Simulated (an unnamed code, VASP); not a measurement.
# Cross-check of GeSe2 between VASP and the unnamed code

Wanted: the spread between two codes on one cell, functional and k mesh. The cell is taken from a series of runs on this material, whose earlier steps may have relaxed, scaled, displaced or heated it; both programs get it as it stands.

Main program and level: unnamed code; plane waves, with VASP 6.6.1 beside it; PBE.

### Step 1. The starting structure

The cell holds 3 atoms: 1 Ge and 2 Se. Cell: a = 3.640 Å, b = 3.561 Å, c = 30.460 Å, α = 90.0°, β = 90.0°, γ = 120.7°. Vacuum lies along c.

### Step 2. The unnamed code: zone-centre phonons, PBE

The unnamed code runs on its PAW soft_1 files.

Second derivatives magnify differences that forces hide, and they need a tight electronic threshold.

The input, input.yaml:

```yaml
crystal:
  lattice:
    - [3.6401568862, 0.0, 0.0]
    - [-1.8200784431, 3.0606488711, 0.0]
    - [0.0, 0.0, 30.46]
  atoms:
    - { symbol: Ge, position: [0.333068955, 0.6661379101, 0.3282994091] }
    - { symbol: Se, position: [0.6667988559, 0.3335977117, 0.3833605428] }
    - { symbol: Se, position: [0.6667988559, 0.3335977117, 0.2732382753] }
  periodic: [true, true, false]
kpoints:
  mp_grid: { grid: [15, 15, 1] }
hamiltonian:
  xc: pbe
  pseudopotentials: { kind: paw, paw: { folder: soft_1 } }
scf:
  occupations: { method: methfessel_paxton, width: 0.2 }
output:
  eigenvalues: true
phonons:
  method: dfpt
```

On the command line:

```sh
dft run input.yaml --threads 4 --pin off --max-ram 16384MiB --backend cpu --events-out ev --progress --plain --runs-dir out
```

Numbers of over 12 decimals in the logs are rounded to 6 here.

The log of the run:

```text
Warning: crystal.symmetry: narrowed to the stabiliser of the run's FFT grids — unitary ops 4 → 2. A phonons.method: dfpt run fills in the rows of the dynamical matrix that it does not solve by its symmetry operations, which is exact only for operations that map its FFT grids onto themselves: filled in by any other, the frequencies could depend on the order in which like atoms are typed, or, by more than the grids' own error, on where the crystal sits among the grids' points. Excluded: 2 operations. The run can therefore solve more perturbations, solve them on more k-points, or both, and cost more. [rest of the remark cut]
Engine: dft, aarch64-unknown-linux-gnu
Pseudopotentials: kind: paw
Pseudopotential: Ge, paw, valence charge 14, recommended cutoff 420 eV (normal), soft_1/Ge.paw
Pseudopotential: Se, paw, valence charge 16, recommended cutoff 420 eV (normal), soft_1/Se.paw
Functional definition: PBE
  parameter kappa = 0.804
  parameter beta = 0.066725
  exchange = pbe_x(kappa = kappa, mu = beta*pi^2/3)
  correlation = pbe_c(beta = beta)
Crystal: 3 atoms, lattice volume = 339.362 Å³
Basis set: ecut = 420 eV, 6525 PW (Γ), exchange–correlation on 60×60×432 points (8 copies of the dense FFT grid, shifted against one another)
Bands: 28, of which v1, the nominal top of the filled ones, is band 23 counted from 1 (22 counted from 0)
Symmetry: 4 space group operations
k-points: 64 of 225 (irreducible under 2 space group operations, time reversal used)
Non-local potential: Ge, projectors of the file, l = 0: 2, l = 1: 2, l = 2: 3, l = 3: 1
Non-local potential: Se, projectors of the file, l = 0: 2, l = 1: 2, l = 2: 3, l = 3: 1
PAW form: soft (Blöchl's): semilocal exchange-correlation on the pseudo side does not see the compensation charge
PAW one-centre angular grid: Ge, 590 points (default); XC on 64 Gauss nodes
PAW one-centre angular grid: Se, 590 points (default); XC on 64 Gauss nodes
Initial density: superposition of atomic densities (neutral atoms: chi_scale 0, normalization atom)
Initial wavefunctions: pseudopotential atomic-orbital guess
Functional: x = pbe(κ = 0.804, μ = 0.219515), c = pbe(β = 0.066725)
iter 1 solved again at ethr=1.35e-3 eV; its pass at ethr=3.10e-3 eV (dr2=6.20e-1 eV) is discarded
SCF iter   1: F=—  HF=-15232.802511 eV  |F-HF|=—  |Δ(HF+E_count)|=         —  Δρ=1.29e-2  dr2=6.23e-1  ethr=1.35e-3  ⟨swp⟩=1.5  Hψ=12639  notcnv=0
preconditioner: auto → LDOS  [metal: Δε(μ)=0.038 eV  Ē_g=9.619 eV  σ=0.200 eV  W_gap=0.16  n_scr=18 (ndim 8)  ℏωp=8.1 eV  f_vac=0.763  D(μ)=1.53/eV (n_scr^D=8)  β→1.0]
SCF iter   2: F=—  HF=-15232.670360 eV  |F-HF|=—  |Δ(HF+E_count)|=   1.32e-1  S|Δr|=    0.00e0  Δρ=3.73e-3  dr2=4.95e-2  ethr=1.35e-3  ⟨swp⟩=3.2  Hψ=3323  notcnv=0
SCF iter   3: F=—  HF=-15232.660799 eV  |F-HF|=—  |Δ(HF+E_count)|=   9.56e-3  S|Δr|=    0.00e0  Δρ=1.13e-3  dr2=7.49e-3  ethr=1.08e-4  ⟨swp⟩=3.3  Hψ=4612  notcnv=0  defer=13
SCF iter   4: F=—  HF=-15232.656605 eV  |F-HF|=—  |Δ(HF+E_count)|=   4.19e-3  S|Δr|=    0.00e0  Δρ=2.65e-4  dr2=2.89e-4  ethr=1.63e-5  ⟨swp⟩=3.5  Hψ=4087  notcnv=0  defer=13
SCF iter   5: F=—  HF=-15232.656538 eV  |F-HF|=—  |Δ(HF+E_count)|=   6.71e-5  S|Δr|=    0.00e0  Δρ=7.41e-5  dr2=3.17e-5  ethr=6.29e-7  ⟨swp⟩=2.6  Hψ=2748  notcnv=0  defer=13
SCF iter   6: F=—  HF=-15232.656539 eV  |F-HF|=—  |Δ(HF+E_count)|=   6.02e-7  S|Δr|=    0.00e0  Δρ=2.69e-5  dr2=5.07e-6  ethr=6.88e-8  ⟨swp⟩=3.0  Hψ=3007  notcnv=0  defer=13
SCF iter   7: F=—  HF=-15232.656539 eV  |F-HF|=—  |Δ(HF+E_count)|=   3.62e-7  S|Δr|=    0.00e0  Δρ=6.73e-6  dr2=1.67e-7  ethr=1.10e-8  ⟨swp⟩=2.7  Hψ=2519  notcnv=0  defer=13
SCF iter   8: F=—  HF=-15232.656578 eV  |F-HF|=—  |Δ(HF+E_count)|=   3.84e-5  S|Δr|=    0.00e0  Δρ=2.10e-6  dr2=3.76e-8  ethr=3.64e-10  ⟨swp⟩=3.0  Hψ=3864  notcnv=0  defer=13
SCF iter   9: F=—  HF=-15232.656578 eV  |F-HF|=—  |Δ(HF+E_count)|=  2.73e-10  S|Δr|=    0.00e0  Δρ=3.76e-7  dr2=3.74e-10  ethr=8.18e-11  ⟨swp⟩=2.9  Hψ=3628  notcnv=0  defer=13
SCF iter  10: F=—  HF=-15232.656578 eV  |F-HF|=—  |Δ(HF+E_count)|=   3.52e-9  S|Δr|=    0.00e0  Δρ=8.42e-8  dr2=2.40e-11  ethr=1.00e-12  ⟨swp⟩=3.0  Hψ=3748  notcnv=0  defer=13
SCF iter  11: F=-15232.656578 eV  HF=-15232.656578 eV  |F-HF|=1.40e-10  |Δ(HF+E_count)|=  4.75e-10  S|Δr|=    0.00e0  Δρ=1.40e-8  dr2=7.60e-13  ethr=1.00e-12  ⟨swp⟩=13.3  Hψ=10986  notcnv=0
SCF 1 converged in 11 iterations: F = -15232.656578 eV  dr2 = 7.60e-13
  greatest PAW one-centre occupation: 1.000 electrons in one spin orbital (limit 2), on the Se atom at site 1 (counted from 0), in its partial waves of l = 2
DFPT response loops at Γ: preconditioner auto → none (partly filled bands, converged f_vac=0.766); β = 0.50; Broyden in place of MSR1
SCF converged after 11 iterations
Stability not checked: this state was not tested for a lower state beside it, because cold or Methfessel-Paxton smearing, or corrected tetrahedra, fill the levels in a way that the test cannot read (fill_not_monotonic; see scf.lower_state_search)
Free energy (F): -15232.656578 eV
Harris-Foulkes:  -15232.656578 eV  (|F-HF|=1.40e-10)
Internal energy: -15232.664052 eV  (E = F + TS)
E sigma→0 (E₀):  -15232.658446 eV
Entropy (-TS):   0.007475 eV (2.492 meV/atom)
Fermi energy:    -5.665990 eV
Step filling:    the computed levels leave a gap of 0.0386 eV = 0.2 smearing widths at the electron count; against every level under it full and every level over it empty, smearing changes F+E_penalty+E_count by +2.323 meV and its σ→0 estimate by +0.455 meV
--- Per-component energies (eV) ---
  E_band       = -1544.579734
  E_kinetic    = 310.666003
  E_local      = -109031.642646  (includes V_loc(G=0)·N_el)
  E_nonlocal   = -490.574891
  E_hartree    = 54289.187168
  E_xc         = -239.682966
  E_vxc        = -242.916280  (∫ρ·V_xc dr)
  E_paw        = -6273.809713  (= ΣΔE_a)
  E_vpaw       = -668.485547  (= ΣTr[D̂ρ^β])
  E_aug_tail   = -0.000722  (compensation charges beyond the density's cutoff)
  E_ewald      = 46203.193715
  E_smearing   = 0.007475  (= −TS)
  E_closure    = -0.000000  (closes the sum)
  Σ components = -15232.656578   (vs F -15232.656578, Δ=0.00e0)
--- Band table (eV; the first three rows and the last of 64) ---
  k-point 0: bands = [... 19 lower, -6.2978, -6.1354, -5.2611, -5.1763, -5.1135, -1.9773 (-1.9773°), -1.7288 (-1.7288°), -1.6887, ... 1 higher]
  k-point 1: bands = [... 19 lower, -6.7578, -6.4184, -5.4741, -5.3214, -4.7516, -1.8876 (-1.8876°), -1.8533 (-1.8533°), -1.4442, ... 1 higher]
  k-point 2: bands = [... 19 lower, -7.6247, -6.7209, -6.2278, -5.4839, -4.4432, -2.1899, -1.5680 (-1.5680°), -0.9471, ... 1 higher]
  k-point 63: bands = [... 19 lower, -9.4600, -9.2034, -7.3021, -6.2207, -5.0504, -2.6102, -0.7953, -0.3851, ... 1 higher]
  ° read free of the cell's end (the report's vacuum.weakly_bound_levels)
--- Phonons (Γ-DFPT): 9 representative perturbations + reference, on 64 of 225 k-points (Σ response iterations 32) ---
  ASR residual: 6.013e-5 → 0.000e0 eV/Å²; symmetrization residual: 6.787e-6 eV/Å²
  The last average, over the group as it would stand without the narrowing to the FFT grids, took up to 6.279e-5 eV/Å² of the zone centre's force constants
  ASR residual per site (eV/Å²): 5.05e-5 6.01e-5 4.41e-5
  Γ frequencies (cm⁻¹): -99.74 -96.98 0.00 0.00 0.00 119.05 128.63 172.06 185.65
  non-analytic LO–TO correction: not included (Born effective charges unavailable; polar crystals: no LO–TO splitting at Γ)
```

Elapsed: 2.8 min, on 4 threads of Arm Neoverse V1, shared host; peak memory 2.3 GiB.

The column dr2 measures how far the density is from self-consistency, as an energy; F and HF (Harris–Foulkes) agree once it is small.

(Continued in part 2 of 2.)

[Lines on the potential files, build, host, timing and source positions are cut from VASP's logs without a mark.]

[Logs are printed without paths, hosts, clocks, repeated set-up lines and the standing remarks that a program may print on its own settings, such as how far it seeks lower states.]

[Hosts, paths, dates, database ids (printed as entryN), source tags and the programs' standing remarks are cut or masked in the printed files.]

[VASP runs that did not converge can be left out without a line of their own.]
